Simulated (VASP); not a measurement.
# SrGaSnH (P1) in VASP: single point with PBE

Aim: the single point of SrGaSnH with PBE.

Program: VASP 6.6.1. These are calculated values, not measurements. Logs are shortened: lines on timing, memory, paths and dates and some standing lists are left out, and cuts for length are marked.

### Step 1. The cell of the first run

The typed cell holds 4 atoms: a = 4.247 Å, b = 4.352 Å, c = 5.048 Å, α = 90.32°, β = 89.59°, γ = 58.76°.

### Step 2. Single point, PBE

Input file POSCAR:

```
SrGaSnH
1.0
    2.0562431300      3.7154864000      0.0155858900
   -2.1625400500      3.7768571400     -0.0120212100
    0.0326111400      0.0024310400      5.0480712800
H Sn Sr Ga
1 1 1 1
Direct
    0.6863380000      0.6578720000      0.9484130000
    0.3336710000      0.3102350000      0.4503430000
    0.9254090000      0.0674550000      0.0217290000
    0.5902730000      0.7351850000      0.5343830000
```

Input file INCAR.step1:

```
PREC = Accurate ; ENCUT = 520
EDIFF = 1E-6 ; ISMEAR = 1
SIGMA = 0.0106 ; LREAL = F
LASPH = T ; NELM = 100
ALGO = Normal ; ISIF = 2
LWAVE = F ; LCHARG = T
GGA = PE ; NBANDS = 27
```

Input file KPOINTS.step1:

```
Automatic mesh
0
Gamma
  5 5 4
  0.5 0 0
```

Input file INCAR.step2:

```
PREC = Accurate ; ENCUT = 520
EDIFF = 1E-6 ; ISMEAR = -5
SIGMA = 0.0106 ; LREAL = F
LASPH = T ; NELM = 100
ALGO = Normal ; ISIF = 2
LWAVE = F ; LCHARG = F
GGA = PE ; LORBIT = 11
NBANDS = 27 ; NEDOS = 1001
ICHARG = 11
```

Input file KPOINTS.step2:

```
regular mesh
0
Gamma
  8 8 6
```

Potentials or basis: VASP PAW PBE potentials, release 64 (H, Sn_d, Sr_sv, Ga_d).

Launch:

```console
$ cat potpaw_PBE.64/H/POTCAR potpaw_PBE.64/Sn_d/POTCAR potpaw_PBE.64/Sr_sv/POTCAR potpaw_PBE.64/Ga_d/POTCAR > POTCAR
$ cp INCAR.step1 INCAR
$ cp KPOINTS.step1 KPOINTS
$ mpirun -np 1 vasp_std > vasp.out
$ cp INCAR.step2 INCAR
$ cp KPOINTS.step2 KPOINTS
$ mpirun -np 1 vasp_std > vasp.out
```

OUTCAR:

```text
PREC = Accurate
   ENCUT = 520
   EDIFF = 1E-6
   ISMEAR = -5
   LREAL = F
   LASPH = T
   NELM = 100
   ISIF = 2
   GGA = PE
   LORBIT = 11
   ICHARG = 11

 ion  position               nearest neighbor table
   1  0.686  0.658  0.948-   3 2.25   3 2.49   3 2.79
   2  0.334  0.310  0.450-   4 2.20   4 2.62   4 2.74   3 3.04   3 3.28   3 3.57   3 3.62   3 3.78
                             3 4.01
   3  0.925  0.067  0.022-   1 2.25   1 2.49   1 2.79   2 3.04   2 3.28   4 3.43   4 3.51   4 3.52
                             4 3.56   4 3.57   2 3.57   4 3.60   2 3.62   2 3.78   2 4.01
   4  0.590  0.735  0.534-   2 2.20   2 2.62   2 2.74   3 3.43   3 3.51   3 3.52   3 3.56   3 3.57
                             3 3.60

  LATTYP: Found a triclinic cell.
 ALAT       =     4.2193198551
 B/A-ratio  =     1.0314858828
 C/A-ratio  =     1.1964433543
 COS(alpha) =     0.0055540393
 COS(beta)  =     0.0129950411
 COS(gamma) =     0.5094652236

  Lattice vectors:

 A1 = (  -4.2187831800,   0.0613707400,  -0.0276071000)
 A2 = (  -2.1625400500,   3.7768571400,  -0.0120212100)
 A3 = (  -0.0326111400,  -0.0024310400,  -5.0480712800)

Analysis of symmetry for initial positions (statically):
=====================================================================
 Subroutine PRICEL returns:
 Original cell was already a primitive cell.

 Routine SETGRP: Setting up the symmetry group for a
 triclinic supercell.

 Subroutine GETGRP returns: Found  1 space group operations
 (whereof  1 operations were pure point group operations)
 out of a pool of  2 trial point group operations.

The static configuration has the point symmetry C_1 .

Analysis of symmetry for dynamics (positions and initial velocities):
=====================================================================
 Subroutine PRICEL returns:
 Original cell was already a primitive cell.

 Routine SETGRP: Setting up the symmetry group for a
 triclinic supercell.

 Subroutine GETGRP returns: Found  1 space group operations
 (whereof  1 operations were pure point group operations)
 out of a pool of  2 trial point group operations.

The dynamic configuration has the point symmetry C_1 .

 Subroutine INISYM returns: Found  1 space group operations
 (whereof  1 operations are pure point group operations),
 and found     1 'primitive' translations

----------------------------------------------------------------------------------------

                                     Primitive cell

  volume of cell :      79.7613

  direct lattice vectors                    reciprocal lattice vectors
     2.056243130  3.715486400  0.015585890     0.239036639  0.136861663 -0.001610115
    -2.162540050  3.776857140 -0.012021210    -0.235151660  0.130132702  0.001456439
     0.032611140  0.002431040  5.048071280    -0.001298002 -0.000112668  0.198103899

  length of vectors
     4.246553652  4.352168865  5.048177200     0.275449128  0.268761873  0.198108183

  position of ions in fractional coordinates (direct lattice)
     0.686338000  0.657872000  0.948413000
     0.333671000  0.310235000  0.450343000
     0.925409000  0.067455000  0.021729000
     0.590273000  0.735185000  0.534383000

  ion indices of the primitive-cell ions
   primitive index   ion index
                 1           1
                 2           2
                 3           3
                 4           4

----------------------------------------------------------------------------------------

 KPOINTS: regular mesh

Automatic generation of k-mesh.
 Grid dimensions read from file:
 generate k-points for:    8    8    6

 Generating k-lattice:

  Cartesian coordinates                     Fractional coordinates (reciprocal lattice)
     0.029879580  0.017107708 -0.000201264     0.125000000  0.000000000  0.000000000
    -0.029393957  0.016266588  0.000182055     0.000000000  0.125000000  0.000000000
    -0.000216334 -0.000018778  0.033017317     0.000000000  0.000000000  0.166666667

  Length of vectors
     0.034431141  0.033595234  0.033018031

  Shift w.r.t. Gamma in fractional coordinates (k-lattice)
     0.000000000  0.000000000  0.000000000

 TETIRR: Found   1152 inequivalent tetrahedra from     2304

 Subroutine IBZKPT returns following result:
 ===========================================

 Found    196 irreducible k-points:

 Following reciprocal coordinates:
            Coordinates               Weight
  0.000000  0.000000  0.000000      1.000000
  0.125000  0.000000  0.000000      2.000000
  0.250000  0.000000  0.000000      2.000000
  0.375000 -0.000000  0.000000      2.000000
  0.500000  0.000000  0.000000      1.000000
  0.000000  0.125000 -0.000000      2.000000
[... 16 lines left out ...]
  0.125000  0.375000  0.000000      2.000000
  0.250000  0.375000  0.000000      2.000000
 [... further k-points ...]
   k-points           NKPTS =    196   k-points in BZ     NKDIM =    196   number of bands    NBANDS=     27
   number of dos      NEDOS =   1001   number of ions     NIONS =      4
   total plane-waves  NPLWV =  40960
   dimension x,y,z NGX =    32 NGY =   32 NGZ =   40
   dimension x,y,z NGXF=    64 NGYF=   64 NGZF=   80
   ions per type =               1   1   1   1
   NGX,Y,Z   is equivalent  to a cutoff of  12.53, 12.22, 13.17 a.u.
   NGXF,Y,Z  is equivalent  to a cutoff of  25.05, 24.45, 26.35 a.u.
 SYSTEM =  unknown system
   PREC   = accura    normal or accurate (medium, high low for compatibility)
   ISTART =      0    job   : 0-new  1-cont  2-samecut
   ICHARG =     11    charge: 1-file 2-atom 10-const
   ISPIN  =      1    spin polarized calculation?
   LNONCOLLINEAR =      F non collinear calculations
   LSORBIT =      F    spin-orbit coupling
   LASPH  =      T    aspherical Exc in radial PAW
   ENCUT  =  520.0 eV  38.22 Ry    6.18 a.u.   7.90  8.09  9.39*2*pi/ulx,y,z
   NELM   =    100;   NELMIN=  2; NELMDL=  0     # of ELM steps
   EDIFF  = 0.1E-05   stopping-criterion for ELM
   LREAL  =      F    real-space projection
   EDIFFG = 0.1E-04   stopping-criterion for IOM
   NSW    =      0    number of steps for IOM
   IBRION =     -1    ionic relax: 0-MD 1-quasi-New 2-CG
   NFREE  =      0    steps in history (QN), initial steepest desc. (CG)
   ISIF   =      2    stress and relaxation
   ISYM   =      2    0-nonsym 1-usesym 2-fastsym
   POTIM  = 0.5000    time-step for ionic-motion
   TEBEG  =    0.0;   TEEND  =   0.0 temperature during run
   PSTRESS=    0.0 pullay stress
   NELECT =      38.0000    total number of electrons
   NUPDOWN=      -1.0000    fix difference up-down
   EMIN   =  10.00;   EMAX   =-10.00  energy-range for DOS
   EFERMI =   0.00;   METHOD = LEGACY
   ISMEAR =    -5;   SIGMA  =   0.01  broadening in eV -4-tet -1-fermi 0-gaus
   EFERMI_NEDOS =   21; number of points for ismear=-14 and -15
   IALGO  =     38    algorithm
   IMIX   =      4    mixing-type and parameters
     AMIX     =   0.40;   BMIX     =  1.00
     AMIX_MAG =   1.60;   BMIX_MAG =  1.00
  volume/ion in A,a.u.               =      19.94       134.56
  Fermi-wavevector in a.u.,A,eV,Ry     =   1.278612  2.416225 22.243450  1.634847
  Thomas-Fermi vector in A             =   2.411144
   LORBIT       =     11    0 simple, 1 ext, 2 COOP (PROOUT), +10 PAW based schemes
   GGA     = PE    functional components
   LHFCALC =     F    Hartree Fock is set to
   AEXX    =    0.0000 exact exchange contribution
   IVDW    =     0    specifies the selected vdW correction
   LEPSILON=     F    determine dielectric tensor
   LRPA    =     F    only Hartree local field effects (RPA)
 non-spin polarized calculation
 Fermi weights with tetrahedron method with Bloechl corrections
  energy-cutoff  :      520.00
  volume of cell :       79.76
 maximum number of plane-waves:      2163

 number of electron      37.9999997 magnetization

 Free energy of the ion-electron system (eV)
  ---------------------------------------------------
  ext. energy  EPLUGINS =         0.00000000
  ---------------------------------------------------
  free energy    TOTEN  =       -11.92111911 eV

  energy without entropy =      -11.92111911  energy(sigma->0) =      -11.92111911

 E-fermi :   5.6317     XC(G=0):  -9.9617

 val. band max:        5.8528977462   @ k =  -0.0000   0.0000   0.1667
 cond. band min:       5.3857046474   @ k =   0.5000  -0.0000   0.1667
 fundamental gap:     -0.4671930988
 Fermi energy:         5.6316608221

 k-point     1 :       0.0000    0.0000    0.0000
  band No.  band energies     occupation
      1     -29.8900      2.00000
      2     -16.1114      2.00000
      3     -15.9531      2.00000
      4     -15.8742      2.00000
      5     -15.8085      2.00000
      6     -15.8041      2.00000
[... 19 lines left out ...]
     26       9.9962      0.00000
     27      10.0367      0.00000

 k-point     2 :       0.1250    0.0000    0.0000
  band No.  band energies     occupation
      1     -29.8881      2.00000
      2     -16.1116      2.00000
      3     -15.9522      2.00000
      4     -15.8744      2.00000
      5     -15.8105      2.00000
      6     -15.8015      2.00000
[... 19 lines left out ...]
     26      10.2495      0.00000
     27      10.7691      0.00000

 k-point     3 :       0.2500    0.0000    0.0000
  band No.  band energies     occupation
      1     -29.8836      2.00000
      2     -16.1124      2.00000
      3     -15.9500      2.00000
      4     -15.8751      2.00000
      5     -15.8146      2.00000
      6     -15.7959      2.00000
[... 19 lines left out ...]
     26      10.8782      0.00000
     27      11.9790      0.00000

 k-point     4 :       0.3750   -0.0000    0.0000
  band No.  band energies     occupation
      1     -29.8791      2.00000
      2     -16.1134      2.00000
      3     -15.9474      2.00000
      4     -15.8757      2.00000
      5     -15.8186      2.00000
      6     -15.7906      2.00000
[... 19 lines left out ...]
     26      11.9049      0.00000
     27      12.8957      0.00000

 k-point     5 :       0.5000    0.0000    0.0000
  band No.  band energies     occupation
      1     -29.8772      2.00000
      2     -16.1140      2.00000
      3     -15.9463      2.00000
      4     -15.8759      2.00000
      5     -15.8202      2.00000
      6     -15.7885      2.00000
[... 19 lines left out ...]
     26      12.7249      0.00000
     27      13.4745      0.00000

 k-point     6 :       0.0000    0.1250   -0.0000
  band No.  band energies     occupation
      1     -29.8883      2.00000
      2     -16.1129      2.00000
      3     -15.9532      2.00000
      4     -15.8752      2.00000
      5     -15.8087      2.00000
      6     -15.8034      2.00000
[... 444 lines left out ...]
      1     -29.8809      2.00000
      2     -16.1181      2.00000
      3     -15.9511      2.00000
      4     -15.8783      2.00000
      5     -15.8114      2.00000
      6     -15.7985      2.00000
[... 19 lines left out ...]
     26      11.4983      0.00000
     27      12.4599      0.00000

 k-point    22 :       0.0000    0.3750    0.0000
  band No.  band energies     occupation
      1     -29.8801      2.00000
      2     -16.1206      2.00000
      3     -15.9543      2.00000
      4     -15.8793      2.00000
      5     -15.8097      2.00000
      6     -15.7998      2.00000
[... 19 lines left out ...]
     26      12.3806      0.00000
     27      12.6909      0.00000

 k-point    23 :       0.1250    0.3750    0.0000
  band No.  band energies     occupation
      1     -29.8815      2.00000
      2     -16.1177      2.00000
      3     -15.9578      2.00000
      4     -15.8779      2.00000
      5     -15.8107      2.00000
      6     -15.7992      2.00000
[... 19 lines left out ...]
     26      11.7575      0.00000
     27      11.9900      0.00000

 k-point    24 :       0.2500    0.3750    0.0000
  band No.  band energies     occupation
      1     -29.8817      2.00000
      2     -16.1138      2.00000
      3     -15.9621      2.00000
      4     -15.8760      2.00000
      5     -15.8139      2.00000
      6     -15.7956      2.00000
[... 19 lines left out ...]
     26      11.5724      0.00000
     27      11.7914      0.00000

 [... further k-points ...]

------------------------ aborting loop because EDIFF is reached ----------------------------------------

  FORCE on cell =-STRESS in cart. coord.  units (eV):
  Direction    XX          YY          ZZ          XY          YZ          ZX
  --------------------------------------------------------------------------------------
  -------------------------------------------------------------------------------------
  Total       10.2679060      6.0161641      2.1327332     -4.1986571     -1.7715299      0.6712625
  in kB      206.2529833    120.8475997     42.8405341    -84.3390605    -35.5849898     13.4837505
  external PRESSURE =     123.3137057 kB  Pullay stress =       0.0000000 kB

 VOLUME and BASIS-vectors are now :
 -----------------------------------------------------------------------------
  energy-cutoff  :      520.00
  volume of cell :       79.76
      direct lattice vectors                 reciprocal lattice vectors
     2.056243130  3.715486400  0.015585890     0.239036639  0.136861663 -0.001610115
    -2.162540050  3.776857140 -0.012021210    -0.235151660  0.130132702  0.001456439
     0.032611140  0.002431040  5.048071280    -0.001298002 -0.000112668  0.198103899

 POSITION                                       TOTAL-FORCE (eV/Angst)
 -----------------------------------------------------------------------------------
      0.01953      5.03707      4.79045        -0.641963      0.041708     -0.439199
      0.02990      2.41256      2.27483        -5.543609      2.589082     -0.307203
      1.75770      3.69317      0.12330         1.092665     -0.021936     -1.126758
     -0.35870      4.97114      2.69797         5.092906     -2.608855      1.873160
 -----------------------------------------------------------------------------------
    total drift:                                0.001847      0.001470      0.000967

  FREE ENERGIE OF THE ION-ELECTRON SYSTEM (eV)
  ---------------------------------------------------
  free  energy   TOTEN  =       -11.9211191125 eV

  energy  without entropy=      -11.9211191125  energy(sigma->0) =      -11.92111911

 total charge

# of ion       s       p       d       tot
------------------------------------------
    1        0.514   0.005   0.000   0.519
    2        1.156   1.550   9.975  12.682
    3        2.012   5.777   0.270   8.059
    4        0.943   0.876   9.984  11.802
--------------------------------------------------
tot          4.625   8.208  20.229  33.061
```

Run time: 4.6 min. Hardware: 1 thread of Intel Xeon Platinum 8488C (Sapphire Rapids), shared host; peak memory 0.55 GiB.

Results:

```
Valence electrons inside the program's atomic spheres : H 0.52; Sn 12.68; Sr 8.06; Ga 11.80
```

Caveat: spin-orbit coupling is left out, which moves the levels of the heavy elements.
